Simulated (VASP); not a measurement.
VASP input:

POSCAR:
```
Mg2Si
1
    0.0000000000     3.1750000000     3.1750000000
    3.1750000000     0.0000000000     3.1750000000
    3.1750000000     3.1750000000     0.0000000000
Mg Si
2 1
Direct
  0.2500000000   0.2500000000   0.2500000000
  0.7500000000   0.7500000000   0.7500000000
  0.0000000000   0.0000000000   0.0000000000
```

KPOINTS:
```
Automatic mesh
0
Gamma
6 6 6
0 0 0
```

INCAR:
```
SYSTEM = Mg2Si
PREC = Accurate
ENCUT = 180
EDIFF = 1E-6
NELM = 100
ALGO = Normal
LREAL = .FALSE.
LASPH = .TRUE.
ISMEAR = 0
SIGMA = 0.05
GGA = PE
LWAVE = .FALSE.
LCHARG = .FALSE.
ISIF = 3
IBRION = 2
NSW = 40
EDIFFG = -0.01
```

POTCAR, in this order: Mg Si (PBE.64 set). Program: vasp_std.

Output

standard output:
```
 POSCAR found type information on POSCAR MgSi
 POSCAR found :  2 types and       3 ions
 Reading from existing POTCAR
 Reading from existing POTCAR
 LDA part: xc-table for (Slater+PW92), standard interpolation
 POSCAR, INCAR and KPOINTS ok, starting setup
 WAVECAR not read
 entering main loop
       N       E                     dE             d eps       ncg     rms          rms(c)
DAV:   1    -0.155261616306E+01   -0.15526E+01   -0.14785E+03   256   0.313E+02
DAV:   2    -0.931319458164E+01   -0.77606E+01   -0.70893E+01   360   0.400E+01
DAV:   3    -0.943839793733E+01   -0.12520E+00   -0.12520E+00   344   0.655E+00
DAV:   4    -0.943883732531E+01   -0.43939E-03   -0.43939E-03   384   0.353E-01
DAV:   5    -0.943883741880E+01   -0.93490E-07   -0.93287E-07   360   0.553E-03    0.440E+00
DAV:   6    -0.894616351889E+01    0.49267E+00   -0.12311E+00   264   0.457E+00    0.266E+00
DAV:   7    -0.887624749437E+01    0.69916E-01   -0.41085E-01   304   0.283E+00    0.114E+00
DAV:   8    -0.887598462455E+01    0.26287E-03   -0.10882E-02   272   0.698E-01    0.272E-01
DAV:   9    -0.887599824974E+01   -0.13625E-04   -0.10551E-04   400   0.739E-02    0.263E-01
DAV:  10    -0.887636762751E+01   -0.36938E-03   -0.20327E-03   264   0.197E-01    0.395E-01
DAV:  11    -0.887611402223E+01    0.25361E-03   -0.64745E-04   264   0.109E-01    0.123E-01
DAV:  12    -0.887609901368E+01    0.15009E-04   -0.44004E-05   352   0.345E-02    0.463E-02
DAV:  13    -0.887609400109E+01    0.50126E-05   -0.26011E-05   264   0.229E-02    0.162E-02
DAV:  14    -0.887609394630E+01    0.54784E-07   -0.89308E-07   208   0.590E-03
   1 F= -.88760939E+01 E0= -.88760886E+01  d E =-.887609E+01
 bond charge predicted
       N       E                     dE             d eps       ncg     rms          rms(c)
DAV:   1    -0.887636648196E+01   -0.27248E-03   -0.29935E-03   304   0.297E-01    0.455E-02
DAV:   2    -0.887627160550E+01    0.94876E-04   -0.25093E-04   280   0.717E-02    0.213E-02
DAV:   3    -0.887625434369E+01    0.17262E-04   -0.81017E-05   288   0.393E-02    0.646E-03
DAV:   4    -0.887625297854E+01    0.13652E-05   -0.17147E-06   256   0.884E-03    0.410E-03
DAV:   5    -0.887625194837E+01    0.10302E-05   -0.11269E-07   128   0.258E-03    0.805E-04
DAV:   6    -0.887625197786E+01   -0.29494E-07   -0.74663E-09   128   0.637E-04
   2 F= -.88762520E+01 E0= -.88762476E+01  d E =-.158032E-03
 trial-energy change:   -0.000158  1 .order   -0.000167   -0.000369    0.000036
 reached required accuracy - stopping structural energy minimisation
```

File OUTCAR:
```
------------------------ aborting loop because EDIFF is reached ----------------------------------------
  FORCE on cell =-STRESS in cart. coord.  units (eV):
  Direction    XX          YY          ZZ          XY          YZ          ZX
  --------------------------------------------------------------------------------------
  Total       -0.0084268     -0.0084268     -0.0084268     -0.0000000      0.0000000     -0.0000000
  in kB       -0.2100299     -0.2100299     -0.2100299     -0.0000000      0.0000000     -0.0000000
  external PRESSURE =      -0.2100299 kB  Pullay stress =       0.0000000 kB
  volume of cell :       64.28
      direct lattice vectors                 reciprocal lattice vectors
    -0.000000000  3.179466679  3.179466679    -0.157259078  0.157259078  0.157259078
     3.179466679  0.000000000  3.179466679     0.157259078 -0.157259078  0.157259078
     3.179466679  3.179466679 -0.000000000     0.157259078  0.157259078 -0.157259078
  FREE ENERGIE OF THE ION-ELECTRON SYSTEM (eV)
  ---------------------------------------------------
  free  energy   TOTEN  =        -8.8762519779 eV

  energy  without entropy=       -8.8762432712  energy(sigma->0) =       -8.87624762

 reached required accuracy - stopping structural energy minimisation
```
(Selected blocks of OUTCAR.)

Q: The run ends quietly. Is anything wrong with it?

A: The cause: ENCUT is too low for a cell relaxation, so Pulay stress biases the volume. The run ends without an error. Against the sound run, the energy per atom (σ→0) goes up by 0.006 eV/atom; the pressure hardly moves; the band gap goes up by 0.01 eV. To mend it, set ENCUT = 400.

The mended run (PBE GGA, plane waves, VASP's PBE PAW potentials (set 64)) converges, and its OSZICAR ends with
```
   2 F= -.88956907E+01 E0= -.88956851E+01  d E =-.203697E-03
```

The compound is Mg2Si in the antifluorite structure.
